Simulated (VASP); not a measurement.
Here is the system:

```xyz
2
Lattice="3.6804 -1.8800 0.0000 3.6804 1.8800 0.0000 2.7200 0.0000 3.1114" Properties=species:S:1:pos:R:3 pbc="T T T"
As     2.4083     0.0500     0.7063
As     7.7924     0.0000     2.4051
```

Method: PBE GGA, VASP's PBE PAW potentials (set 64) (plane waves; VASP 6.6.1). Run with 400 eV cut-off, 9×9×9 Γ-centred mesh, first-order Methfessel-Paxton smearing of 0.10 eV, potentials As.

**Question.** The ions are relaxed. Predict the relaxed structure.

**Answer.** 
```xyz
2
Lattice="3.6804 -1.8800 0.0000 3.6804 1.8800 0.0000 2.7200 0.0000 3.1114" Properties=species:S:1:pos:R:3 pbc="T T T"
As     2.3638     0.0250     0.7110
As     7.8369     0.0250     2.4004
```
Space group R-3m (166), at a tolerance of 0.03 Å.

**Question.** How much energy does the relaxation gain?

**Answer.** The energy (σ→0) changes by -16.7 meV/atom, in 6 ionic steps.

| step | E(σ→0) (eV) | max force (eV/Å) | pressure (GPa) | volume (Å³) |
|---|---|---|---|---|
| 1 | -9.3007 | 0.604 | 0.81 | 43.06 |
| 2 | -9.3272 | 0.290 | 2.10 | 43.06 |
| 3 | -9.3322 | 0.149 | 2.88 | 43.06 |
| 4 | -9.3339 | 0.062 | 2.81 | 43.06 |
| 5 | -9.3342 | 0.022 | 2.78 | 43.06 |
| 6 | -9.3342 | 0.002 | 2.71 | 43.06 |

The compound is As in the a7 structure. In the starting cell atoms are displaced from their ideal sites. This run relaxes the ions in a fixed cell.
